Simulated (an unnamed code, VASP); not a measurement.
# Cross-check of Te2Mo (2H-MoTe2 monolayer) between VASP and the unnamed code

One calculation is typed for both programs; each brings its own data sets. How far apart do they land? Of the first pair: The structure shown is the start of the unnamed-code relaxation below; VASP solves that cell, so the two are compared at the walk's first step.

Main program and level: unnamed code; plane waves, with VASP 6.6.1 beside it; PBE with D3(BJ).

## 1. Set-up

The cell holds 3 atoms: 2 Te and 1 Mo. Cell: a = 3.550 Å, b = 3.550 Å, c = 31.348 Å, α = 90.0°, β = 90.0°, γ = 120.0°. Vacuum lies along c. The height across the vacuum is the one that the program set for its solve, not the one typed.

## 2. The unnamed code: relaxation, PBE with D3(BJ)

The unnamed code runs on its default PAW (the set named soft_2) files.

The two programs are compared at the cell with which this relaxation starts, whose forces are those of its first step.

The input, input.yaml:

```yaml
crystal:
  lattice:
    - [3.55, 0.0, 0.0]
    - [-1.775, 3.0743901834, 0.0]
    - [0.0, 0.0, 21.7741026306]
  atoms:
    - { symbol: Te, position: [0.3333333333, 0.6666666667, 0.4133350592] }
    - { symbol: Mo, position: [0.0, 0.0, 0.5] }
    - { symbol: Te, position: [0.3333333333, 0.6666666667, 0.5866649408] }
  periodic: [true, true, false]
kpoints:
  mp_grid: { grid: [12, 12, 1] }
hamiltonian:
  xc: pbe
  dispersion: d3bj
scf:
  occupations: { method: fermi_dirac, width: 0.05 }
  convergence: { dr2_threshold: 1.0e-09 }
relax:
  f_tol: 0.004
  max_steps: 90
  cell: {}
output:
  write_potential: true
  write_density: true
  volumetric_format: npy
```

Run with:

```console
$ dft run input.yaml --threads 4 --pin off --max-ram 6144MiB --backend cpu --events-out ev --progress --plain --runs-dir out
```

Numbers of over 12 decimals in the logs are rounded to 6 here.

The log of the run:

```text
Warning: crystal.periodic: the lattice vector that does not repeat stood 0.000° off the slab's normal, 21.774 Å along it as the deck builds it. The run solves the slab on a vector along the normal, 31.348 Å long, with every atom where it was (on the deck's vector they left 18.00 Å outside them, and the widest stretch free of ions among them is 1.89 Å). A fractional position that the run reports is one of the run's ce [...]
Warning: relax.cell: scf.convergence.dr2_threshold = 1e-9 eV is looser than the 1.5812284712e-10 eV advised for a relaxation that steers and ends on the stress (1e-10 eV for each atom of the cell: 3, times the square of relax.cell.stress_2d_tol = 0.05 N/m over 13.8 Å (the atoms' height at the walk's start and 5 Å past either face), 3.630e-2 GPa, over a crystal's default 0.05). What an SCF threshold leaves in a stress goes as its square root, and in the free energy as the threshold itself, and one threshold admits the most on a small cell: [figures from the program's tests cut] Set scf.convergence.dr2_threshold to 1.5812284712e-10 eV or tighter. [rest of the remark cut]
crystal.periodic: the lattice vector that does not repeat stood 0.000° off the slab's normal, 21.774 Å along it as the deck builds it. The run solves the slab on a vector along the normal, 31.348 Å long, with every atom where it was (on the deck's vector they left 18.00 Å outside them, and the widest stretch free of ions among them is 1.89 Å). A fractional position that the run reports is one of the run's cell, which [...]
Engine: dft, aarch64-unknown-linux-gnu
Pseudopotentials: kind: paw
Pseudopotential: Te, paw, valence charge 16, recommended cutoff 420 eV (normal), Te.paw
Pseudopotential: Mo, paw, valence charge 14, recommended cutoff 420 eV (normal), Mo.paw
Functional definition: PBE
  parameter kappa = 0.804
  parameter beta = 0.066725
  exchange = pbe_x(kappa = kappa, mu = beta*pi^2/3)
  correlation = pbe_c(beta = beta)
Crystal: 3 atoms, lattice volume = 342.137 Å³
Basis set: ecut = 420 eV, 6603 PW (Γ), exchange–correlation on 48×48×432 points (8 copies of the dense FFT grid, shifted against one another)
Bands: 28, of which v1, the nominal top of the filled ones, is band 23 counted from 1 (22 counted from 0)
Symmetry: 12 space group operations
Space group: P-6m2 (ITA 187), of the structure as read, at distance tolerance 7.0e-5 Å
k-points: 19 of 144 (time reversal used)
[...]
SCF iter   1: F=—  HF=-18917.915377 eV  |F-HF|=—  |Δ(HF+E_count)|=         —  Δρ=5.66e-4  dr2=2.06e-3  ethr=4.68e-6  ⟨swp⟩=2.8  Hψ=3278  notcnv=0
preconditioner: auto → Resta (q_TF=auto, 1.961 Å⁻¹)  ε∞=2.4  [insulator: Δε(μ)=1.182 eV  Ē_g=7.280 eV  σ=0.050 eV  W_gap=1.00  n_scr=18 (ndim 8)  ℏωp=8.6 eV  f_vac=0.751  D(μ)=0.00/eV (n_scr^D=0)  ε∞_Penn≈2.4  vacuum switching on, ρ_ref=3.8e-3 e/Å³]
SCF iter   2: F=—  HF=-18917.915575 eV  |F-HF|=—  |Δ(HF+E_count)|=   1.97e-4  Δρ=6.25e-4  dr2=4.32e-3  ethr=4.48e-6  ⟨swp⟩=3.0  Hψ=812  notcnv=0
SCF iter   3: F=—  HF=-18917.915116 eV  |F-HF|=—  |Δ(HF+E_count)|=   4.59e-4  Δρ=1.82e-4  dr2=8.27e-5  ethr=4.48e-6  ⟨swp⟩=2.7  Hψ=729  notcnv=0
SCF iter   4: F=—  HF=-18917.915131 eV  |F-HF|=—  |Δ(HF+E_count)|=   1.53e-5  Δρ=3.90e-5  dr2=6.66e-6  ethr=1.80e-7  ⟨swp⟩=3.9  Hψ=1181  notcnv=0
SCF iter   5: F=—  HF=-18917.915133 eV  |F-HF|=—  |Δ(HF+E_count)|=   2.02e-6  Δρ=9.46e-6  dr2=5.84e-7  ethr=1.45e-8  ⟨swp⟩=3.2  Hψ=1008  notcnv=0
SCF iter   6: F=—  HF=-18917.915228 eV  |F-HF|=—  |Δ(HF+E_count)|=   9.54e-5  Δρ=2.00e-6  dr2=2.14e-8  ethr=1.27e-9  ⟨swp⟩=3.1  Hψ=844  notcnv=0
SCF iter   7: F=—  HF=-18917.915228 eV  |F-HF|=—  |Δ(HF+E_count)|=   7.92e-9  Δρ=4.55e-7  dr2=1.31e-9  ethr=4.65e-11  ⟨swp⟩=3.4  Hψ=1064  notcnv=0
SCF iter   8: F=-18917.915228 eV  HF=-18917.915228 eV  |F-HF|=3.17e-10  |Δ(HF+E_count)|=   3.25e-9  Δρ=2.21e-7  dr2=3.38e-10  ethr=2.17e-12  ⟨swp⟩=11.9  Hψ=3791  notcnv=0
SCF 4 converged in 8 iterations: F = -18917.915228 eV  dr2 = 3.38e-10
relax step   4: F+E_penalty+E_count = -18917.91522823 eV  Δ(F+E_penalty+E_count) = -2.573e-3 eV  max|allowed force component| = 2.527e-2 eV/Å  Δτ_max = 0.0148 Å  P = +0.065 N/m  Ω = 333.271 Å³  energy of the carried Pulay correction = +3.635e-4 eV  fix = [c, alpha, beta]  reactions: c +0.000 N/m  (8 SCF iters, accepted)
[...]
relax step   5: F+E_penalty+E_count = -18917.91527224 eV  Δ(F+E_penalty+E_count) = -4.401e-5 eV  max|allowed force component| = 4.930e-4 eV/Å  Δτ_max = 0.0017 Å  P = -0.001 N/m  Ω = 333.357 Å³  energy of the carried Pulay correction = +3.599e-4 eV  fix = [c, alpha, beta]  reactions: c -0.000 N/m  (6 SCF iters, accepted)
[...]
relax step   6: F+E_penalty+E_count = -18917.91488762 eV  Δ(F+E_penalty+E_count) = +3.846e-4 eV  max|allowed force component| = 4.291e-4 eV/Å  Δτ_max = 0.0000 Å  P = +0.000 N/m  Ω = 333.357 Å³  fix = [c, alpha, beta]  reactions: c +0.000 N/m  stress off target by 3.64e-5 N/m on what of the cell is left free  SCF on the basis re-selected at this cell (its energy is not comparable with the rows above)  (5 SCF iters)
basis re-selected at this cell: Δ(F+E_penalty+E_count) = +3.846e-4 eV, ΔP = +0.001 N/m vs the last step (what re-selecting the basis moved, of the pressure what is left beyond the Pulay correction that the steps carried, after the strain that the cell walked since its last selection, with what the two solves' SCF thresholds leave and, on support functions, any second-order correction that the steps lacked; it is no m [...]
SCF converged after 5 iterations
Free energy (F): -18917.914888 eV
Harris-Foulkes:  -18917.914888 eV  (|F-HF|=4.40e-10)
Internal energy: -18917.914887 eV  (E = F + TS)
E sigma→0 (E₀):  -18917.914887 eV
Entropy (-TS):   -0.000001 eV (-0.000 meV/atom)
Fermi energy:    -4.248020 eV
--- Per-component energies (eV) ---
  E_band       = -1359.857612
  E_kinetic    = 804.279270
  E_local      = -111144.677706  (includes V_loc(G=0)·N_el)
  E_nonlocal   = -476.339768
  E_hartree    = 55400.113541
  E_xc         = -432.637931
  E_vxc        = -438.085340  (∫ρ·V_xc dr)
  E_paw        = -12526.997072  (= ΣΔE_a)
  E_vpaw       = -905.258098  (= ΣTr[D̂ρ^β])
  E_aug_tail   = -0.000316  (compensation charges beyond the density's cutoff)
  E_ewald      = 49459.546592
  E_disp       = -1.201497  (pairwise vdW)
  E_smearing   = -0.000001  (= −TS)
  E_closure    = -0.000000  (closes the sum)
  Σ components = -18917.914888   (vs F -18917.914888, Δ=0.00e0)
--- Forces (eV/Å), atoms counted from 1 ---
  atom   1  Te    -0.00000000     0.00000000     0.00042914
  atom   2  Mo     0.00000000    -0.00000000    -0.00000000
  atom   3  Te    -0.00000000     0.00000000    -0.00042914
  max |Σ_I F_I| component: 2.31e-17 eV/Å
--- 2D stress c σ (N/m, compression-positive) ---
        0.000036      -0.000000      -0.000000
       -0.000000       0.000036      -0.000000
       -0.000000      -0.000000       0.000000
  P = ½ c Tr σ = 0.0000 N/m
--- Band table (eV; the first three rows and the last of 19) ---
  k-point 0: bands = [... 19 lower, -6.4224, -5.6456, -5.6456, -5.4062, -1.6295, -1.6295, -1.3559, -1.3559, ... 1 higher]
  k-point 1: bands = [... 19 lower, -6.3404, -5.7757, -5.5878, -5.4063, -2.0443, -1.9444, -1.5719, -1.5518, ... 1 higher]
  k-point 2: bands = [... 19 lower, -6.1082, -6.0956, -5.6724, -5.4640, -2.8436, -2.5864, -2.0666, -1.3855, ... 1 higher]
  k-point 18: bands = [... 19 lower, -7.8617, -7.7549, -6.6289, -4.8257, -3.6369, -3.0125, -2.2233, -0.6667, ... 1 higher]
  the weakly bound empty levels are not read free of the cell's end (no_gap_told)
--- Relaxed structure (5 steps of the walk, 4 accepted, 1 SCFs on fresh bases) ---
  F+E_penalty+E_count = -18917.91488762 eV   max|allowed force component| = 4.291e-4 eV/Å   (the final SCF, on the basis selected at the relaxed cell)
  cell:  # Å, volume = 333.3572 Å³
    - [3.504155, -2.5449332639802116e-18, 0]
    - [-1.752077, 3.034687, 0]
    - [0, 0, 31.348205]
  atoms:
    - { symbol: Te, position: [0.333333, 0.666667, 0.289335] }
    - { symbol: Mo, position: [-4.111937126565897e-18, 3.7007434148786594e-17, 0.347294] }
    - { symbol: Te, position: [0.333333, 0.666667, 0.405253] }
```

Run time: 27 s. Hardware: 4 threads of Arm Neoverse V1, shared host.

The column dr2 measures how far the density is from self-consistency, as an energy; F and HF (Harris–Foulkes) agree once it is small.

## 3. VASP: single point, PBE with D3(BJ), start cell, pair 1

The same cell, functional, mesh and smearing now go to VASP, with its own data sets.

Lines of VASP's logs that name or quote its potential files are left out.

The input, INCAR:

```
SYSTEM = Te2Mo
PREC = Accurate
ENCUT = 400
EDIFF = 1E-06
NELM = 120
ISMEAR = -1
SIGMA = 0.05
LREAL = .FALSE.
ALGO = Normal
GGA = PE
IVDW = 12
NBANDS = 19
LASPH = .TRUE.
LORBIT = 11
LWAVE = .FALSE.
LCHARG = .FALSE.
ISIF = 2
LDIPOL = .TRUE.
IDIPOL = 3
DIPOL = 0.5 0.5 0.347
LVHAR = .TRUE.
GGA_COMPAT = .FALSE.
EFERMI = MIDGAP
NELMDL = -8
```

The input, POSCAR:

```
Te2Mo
1.0
    3.5500000000      0.0000000000      0.0000000000
   -1.7750000000      3.0743900000      0.0000000000
    0.0000000000      0.0000000000     31.3482050000
Te Mo
2 1
Direct
    0.3333332791      0.6666665582      0.2870977780
    0.3333332791      0.6666665582      0.4074907319
    0.0000000000      0.0000000000      0.3472942390
```

The input, KPOINTS:

```
Automatic mesh
0
Gamma
12 12 1
0 0 0
```

Potentials, in the order of the species: Te and Mo_sv (PBE family, release 64).

Run with:

```console
$ mpirun -np 1 vasp_std
```

The log of the run:

```text
[banner, memory and clock lines left out]
running    1 mpi-ranks, on    1 nodes
 distrk:  each k-point on    1 cores,    1 groups
 distr:  one band on    1 cores,    1 groups

 POSCAR found type information on POSCAR TeMo
 POSCAR found :  2 types and       3 ions
 LDA part: xc-table for (Slater+PW92), standard interpolation
 POSCAR, INCAR and KPOINTS ok, starting setup
 FFT: planning ... GRIDC
 FFT: planning ... GRID_SOFT
 FFT: planning ... GRID
 WAVECAR not read
 entering main loop
       N       E                     dE             d eps       ncg     rms          rms(c)
DAV:   1     0.115631627306E+03    0.11563E+03   -0.10922E+04  1026   0.803E+02
DAV:   2    -0.864734165299E+01   -0.12428E+03   -0.12215E+03  1006   0.174E+02
DAV:   3    -0.184854471693E+02   -0.98381E+01   -0.97578E+01  1022   0.435E+01
DAV:   4    -0.186968421442E+02   -0.21139E+00   -0.21089E+00  1043   0.666E+00
DAV:   5    -0.186992246804E+02   -0.23825E-02   -0.23823E-02   938   0.779E-01
DAV:   6    -0.186992919668E+02   -0.67286E-04   -0.67286E-04  1051   0.106E-01
DAV:   7    -0.186992927337E+02   -0.76687E-06   -0.76673E-06   956   0.112E-02
DAV:   8    -0.186992927503E+02   -0.16641E-07   -0.16406E-07   809   0.149E-03    0.134E+01
DAV:   9    -0.183440601309E+02    0.35523E+00   -0.63402E+00   748   0.134E+01    0.607E+00
DAV:  10    -0.183362553670E+02    0.78048E-02   -0.72395E+00   761   0.123E+01    0.475E+00
DAV:  11    -0.179549027562E+02    0.38135E+00   -0.18264E+00   743   0.661E+00    0.133E+00
DAV:  12    -0.179593483280E+02   -0.44456E-02   -0.14581E-01   877   0.201E+00    0.877E-01
DAV:  13    -0.179504703419E+02    0.88780E-02   -0.40681E-02   810   0.110E+00    0.245E-01
DAV:  14    -0.179501014716E+02    0.36887E-03   -0.14838E-03   955   0.227E-01    0.902E-02
[...]
DAV:  18    -0.179502065869E+02   -0.18893E-03   -0.56923E-05   885   0.300E-02    0.909E-03
DAV:  19    -0.179502958778E+02   -0.89291E-04   -0.13906E-05   916   0.175E-02    0.521E-03
DAV:  20    -0.179503782498E+02   -0.82372E-04   -0.37332E-06   712   0.655E-03    0.367E-03
DAV:  21    -0.179504161763E+02   -0.37926E-04   -0.77237E-07   754   0.254E-03    0.998E-04
DAV:  22    -0.179504296790E+02   -0.13503E-04   -0.33468E-07   684   0.149E-03    0.860E-04
DAV:  23    -0.179504372407E+02   -0.75617E-05   -0.15873E-07   652   0.108E-03    0.302E-04
DAV:  24    -0.179504402306E+02   -0.29899E-05   -0.59508E-08   567   0.660E-04    0.302E-04
DAV:  25    -0.179504408497E+02   -0.61917E-06   -0.57049E-09   497   0.357E-04
   1 F= -.19102116E+02 E0= -.19102115E+02  d E =-.274536E-05
```

(Continued in part 2 of 2.)

[Lines on the potential files, build, host, timing and source positions are cut from VASP's logs without a mark.]

[Logs are printed without paths, hosts, clocks, repeated set-up lines and the standing remarks that a program may print on its own settings, such as how far it seeks lower states.]

[Hosts, paths, dates, database ids (printed as entryN), source tags and the programs' standing remarks are cut or masked in the printed files.]

[VASP runs that did not converge can be left out without a line of their own.]
